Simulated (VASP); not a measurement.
Input:

```
CELL_PARAMETERS angstrom
      1.64309    -2.84591     0.00000
      1.64309     2.84591     0.00000
      0.00000     0.00000     5.30697
ATOMIC_POSITIONS crystal
  Zn 0.66667 0.33333 0.50144
  Zn 0.33333 0.66667 0.00144
  O  0.66667 0.33333 0.88056
  O  0.33333 0.66667 0.38056
```

Calculation: PBE GGA, VASP's PBE PAW potentials (set 64) (plane waves; VASP). Run with 600 eV cut-off, 8×8×6 Γ-centred mesh, Gaussian smearing of 0.050 eV, potentials Zn O.

Each row applies one change to this cell, which was relaxed at other settings and keeps the small stress of the first row; at a fixed cut-off the stress holds a Pulay part, so it need not integrate to ΔE exactly. The ions keep their fractional coordinates, except where a row says that they are relaxed. Stress is in GPa, positive when the cell is compressed.

```json
[
 {"change": "none", "ΔE (meV/atom)": "0.0", "σxx": "-0.06", "σyy": "-0.06", "σzz": "-0.19", "largest shear component, with its sign (GPa)": "0.00"},
 {"change": "uniaxial strain of +0.5 % along x", "ΔE (meV/atom)": "0.1", "σxx": "-1.26", "σyy": "-0.47", "σzz": "-0.49", "largest shear component, with its sign (GPa)": "0.00"},
 {"change": "biaxial strain of +2.0 % in the xy plane", "ΔE (meV/atom)": "(withheld)", "σxx": "(withheld)", "σyy": "(withheld)", "σzz": "(withheld)", "largest shear component, with its sign (GPa)": "(withheld)"},
 {"change": "shear strain γ_xy = +3.0 % with the ions relaxed", "ΔE (meV/atom)": "1.4", "σxx": "-0.22", "σyy": "-0.12", "σzz": "-0.21", "largest shear component, with its sign (GPa)": "-1.20"},
 {"change": "biaxial strain of +1.5 % in the yz plane", "ΔE (meV/atom)": "(withheld)", "σxx": "(withheld)", "σyy": "(withheld)", "σzz": "(withheld)", "largest shear component, with its sign (GPa)": "(withheld)"}
]
```

Question: Fill in the missing entries.

Answer: 
- biaxial strain of +2.0 % in the xy plane, ΔE (meV/atom): 8.9
- biaxial strain of +2.0 % in the xy plane, σxx: -5.97
- biaxial strain of +2.0 % in the xy plane, σyy: -5.97
- biaxial strain of +2.0 % in the xy plane, σzz: -2.52
- biaxial strain of +2.0 % in the xy plane, largest shear component, with its sign (GPa): 0.00
- biaxial strain of +1.5 % in the yz plane, ΔE (meV/atom): 4.9
- biaxial strain of +1.5 % in the yz plane, σxx: -2.11
- biaxial strain of +1.5 % in the yz plane, σyy: -4.33
- biaxial strain of +1.5 % in the yz plane, σzz: -4.65
- biaxial strain of +1.5 % in the yz plane, largest shear component, with its sign (GPa): 0.00

Failed runs are left out, and for metals the shear rows, which the mesh's noise covers.

The compound is ZnO in the wurtzite structure.
